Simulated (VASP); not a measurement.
Method: PBE GGA with D3 dispersion (zero damping), VASP's PBE PAW potentials (set 64) (plane waves; VASP).

Input for VASP

**INCAR**
```
ISMEAR  =  0   # Gaussian
ALGO  =  Normal
EDIFF  =  1E-7   # SCF stop (eV)
ICHARG  =  11   # fixed density
LASPH  =  .True.   # aspherical one-centre terms
NELM  =  100
SIGMA  =  0.05
GGA  =  PE
ENCUT  =  520   # plane-wave cut-off (eV)
LWAVE  =  .False.
LREAL  =  .False.   # projection in real space or not
PREC  =  Accurate
LMAXMIX  =  4
SYSTEM  =  VN
LCHARG  =  .False.
IVDW  =  11   # D3, zero damping
LORBIT  =  11
```

KPOINTS:
```
k-points along high-symmetry lines
15
Line-mode
Reciprocal
  0.000000   0.000000   0.000000 ! GAMMA
  0.500000   0.000000   0.500000 ! X

  0.500000   0.000000   0.500000 ! X
  0.625000   0.250000   0.625000 ! U

  0.375000   0.375000   0.750000 ! K
  0.000000   0.000000   0.000000 ! GAMMA

  0.000000   0.000000   0.000000 ! GAMMA
  0.500000   0.500000   0.500000 ! L

  0.500000   0.500000   0.500000 ! L
  0.500000   0.250000   0.750000 ! W

  0.500000   0.250000   0.750000 ! W
  0.500000   0.000000   0.500000 ! X
```

### POSCAR
```
VN
1
   -0.0000000000     2.0448671744     2.0448671744
    2.0448671744     0.0000000000     2.0448671744
    2.0448671744     2.0448671744    -0.0000000000
V N
1 1
Direct
  0.0000000000   0.0000000000   0.0000000000
  0.5000000000   0.5000000000   0.5000000000
```

POTCAR, in this order: V_sv N (PBE.64 set). Program: vasp_std. Read from the step before: CHGCAR.

Output

File OSZICAR:
```
       N       E                     dE             d eps       ncg     rms          rms(c)
DAV:   1     0.143553829372E+03    0.14355E+03   -0.10470E+04  2348   0.161E+03
DAV:   2    -0.120767202551E+02   -0.15563E+03   -0.14989E+03  2600   0.419E+02
DAV:   3    -0.173125080886E+02   -0.52358E+01   -0.51322E+01  2444   0.804E+01
DAV:   4    -0.173746539624E+02   -0.62146E-01   -0.62110E-01  2515   0.835E+00
DAV:   5    -0.173753528952E+02   -0.69893E-03   -0.69893E-03  2462   0.847E-01
DAV:   6    -0.173753665780E+02   -0.13683E-04   -0.13683E-04  2571   0.104E-01
DAV:   7    -0.173753668854E+02   -0.30743E-06   -0.30599E-06  2380   0.146E-02
DAV:   8    -0.173753668923E+02   -0.69322E-08   -0.79239E-08  1542   0.214E-03
   1 F= -.18062183E+02 E0= -.18060501E+02  d E =-.336517E-02
```

### OUTCAR
```
 val. band max:       11.7941909133   @ k =   0.2500   0.2500   0.2500

 cond. band min:      11.8225443202   @ k =   0.1071   0.0000   0.1071



 k-point     1 :       0.0000    0.0000    0.0000
  band No.  band energies     occupation
      1     -53.1197      2.00000
      2     -26.7402      2.00000
      3     -26.7402      2.00000
      4     -26.7402      2.00000
      5      -5.8309      2.00000
      6      10.0416      2.00000
      7      10.0416      2.00000
      8      10.0416      2.00000
      9      10.7290      2.00000
     10      10.7290      2.00000
     11      10.7290      2.00000
     12      11.8318      0.59095
     13      11.8318      0.59094

 k-point     2 :       0.0357    0.0000    0.0357
  band No.  band energies     occupation
      1     -53.1184      2.00000
      2     -26.7468      2.00000
      3     -26.7424      2.00000
      4     -26.7424      2.00000
      5      -5.7947      2.00000
      6       9.6199      2.00000
      7       9.8499      2.00000
      8       9.8499      2.00000
      9      10.6923      2.00000
     10      10.9542      2.00000
     11      10.9542      2.00000
     12      11.8436      0.38371
     13      12.2197      0.00000

 k-point     3 :       0.0714    0.0000    0.0714
  band No.  band energies     occupation
      1     -53.1144      2.00000
      2     -26.7662      2.00000
      3     -26.7490      2.00000
      4     -26.7490      2.00000
      5      -5.6890      2.00000
      6       8.8195      2.00000
      7       9.5314      2.00000
      8       9.5314      2.00000
      9      10.5853      2.00000
     10      11.3700      2.00000
     11      11.3700      2.00000
     12      11.8785      0.06311
     13      12.9172      0.00000

 k-point     4 :       0.1071    0.0000    0.1071
  band No.  band energies     occupation
      1     -53.1080      2.00000
      2     -26.7968      2.00000
      3     -26.7596      2.00000
      4     -26.7596      2.00000
...
```

The density is held fixed in this step, so its total energy and stress have no physical meaning.

The compound is VN in the rock salt structure, which distorts at low temperature. It was relaxed first. The run is not spin-polarised, so no magnetic state was tried. VASP warned that the highest band is occupied, so more bands are needed.
